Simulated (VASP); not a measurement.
These are PBE GGA, VASP's PBE PAW potentials (set 64) (plane waves; VASP 6.6.1) values and carry that method's errors.

Input for VASP

File POSCAR:
```
InP
1
    0.0000000000     2.9779739867     2.9779739867
    2.9779739867     0.0000000000     2.9779739867
    2.9779739867     2.9779739867     0.0000000000
In P
1 1
Direct
 -0.0125924539   0.0125924539   0.0125924539
  0.2500000000   0.2500000000   0.2500000000
```

### INCAR
```
ISMEAR = 0   # Gaussian
ISIF = 2   # forces and stress, cell fixed
SYSTEM = InP
LASPH = .TRUE.
ENCUT = 480
LCHARG = .FALSE.
NELM = 100   # most electronic steps
EDIFF = 1E-7   # SCF stop (eV)
SIGMA = 0.05   # width (eV)
LWAVE = .FALSE.
LREAL = .FALSE.   # projection in real space or not
ALGO = Normal   # blocked Davidson
LMAXMIX = 4
GGA = PE
PREC = Accurate
```

KPOINTS:
```
Automatic
0
G
8 8 8
0 0 0
```

POTCAR, in this order: In_d P (PBE.64 set). Program: vasp_std.

Output

File OSZICAR:
```
       N       E                     dE             d eps       ncg     rms          rms(c)
DAV:   1     0.111147336061E+03    0.11115E+03   -0.82316E+03  2475   0.145E+03
DAV:   2    -0.488361224155E+00   -0.11164E+03   -0.10826E+03  2620   0.321E+02
DAV:   3    -0.856257169667E+01   -0.80742E+01   -0.80075E+01  3218   0.907E+01
DAV:   4    -0.878017681756E+01   -0.21761E+00   -0.21745E+00  2866   0.167E+01
DAV:   5    -0.879162911634E+01   -0.11452E-01   -0.11452E-01  3731   0.340E+00    0.528E+00
DAV:   6    -0.840808055071E+01    0.38355E+00   -0.75676E-01  3606   0.151E+01    0.325E+00
DAV:   7    -0.838483890069E+01    0.23242E-01   -0.18933E-01  3382   0.364E+00    0.121E+00
DAV:   8    -0.838521426943E+01   -0.37537E-03   -0.15629E-02  3111   0.180E+00    0.333E-01
DAV:   9    -0.838596931162E+01   -0.75504E-03   -0.23496E-03  3106   0.722E-01    0.188E-01
DAV:  10    -0.838601013178E+01   -0.40820E-04   -0.20172E-04  3104   0.122E-01    0.129E-01
DAV:  11    -0.838606830491E+01   -0.58173E-04   -0.47795E-05  2850   0.514E-02    0.431E-02
DAV:  12    -0.838608302818E+01   -0.14723E-04   -0.42739E-05  2786   0.111E-01    0.197E-02
DAV:  13    -0.838608325292E+01   -0.22474E-06   -0.21329E-06  3113   0.146E-02    0.167E-02
DAV:  14    -0.838608352529E+01   -0.27237E-06   -0.92229E-07  2655   0.977E-03    0.520E-03
DAV:  15    -0.838608364129E+01   -0.11600E-06   -0.72710E-08  2380   0.215E-03    0.265E-03
DAV:  16    -0.838608364588E+01   -0.45957E-08   -0.11496E-08  1370   0.190E-03
   1 F= -.83860836E+01 E0= -.83860836E+01  d E =-.271773E-08
```

### OUTCAR
```
------------------------ aborting loop because EDIFF is reached ----------------------------------------
  FORCE on cell =-STRESS in cart. coord.  units (eV):
  Direction    XX          YY          ZZ          XY          YZ          ZX
  --------------------------------------------------------------------------------------
  Total        0.0251603      0.0796888      0.0796888      0.0000000      0.5114171      0.0000000
  in kB        0.7631927      2.4172156      2.4172156      0.0000000     15.5129051      0.0000000
  external PRESSURE =       1.8658747 kB  Pullay stress =       0.0000000 kB
  volume of cell :       52.82
      direct lattice vectors                 reciprocal lattice vectors
     0.000000000  2.977973987  2.977973987    -0.167899385  0.167899385  0.167899385
     2.977973987  0.000000000  2.977973987     0.167899385 -0.167899385  0.167899385
     2.977973987  2.977973987  0.000000000     0.167899385  0.167899385 -0.167899385
 POSITION                                       TOTAL-FORCE (eV/Angst)
 -----------------------------------------------------------------------------------
      0.07500      2.97797      2.97797        -0.539961     -0.000000     -0.000000
      1.48899      1.48899      1.48899         0.539961      0.000000      0.000000
 -----------------------------------------------------------------------------------
    total drift:                               -0.000892     -0.000000     -0.000001
  FREE ENERGIE OF THE ION-ELECTRON SYSTEM (eV)
  ---------------------------------------------------
  free  energy   TOTEN  =        -8.3860836459 eV

  energy  without entropy=       -8.3860836432  energy(sigma->0) =       -8.38608364
```
(Selected blocks of OUTCAR.)

The compound is InP in the zinc blende structure. This cell was strained or had an atom moved on purpose.
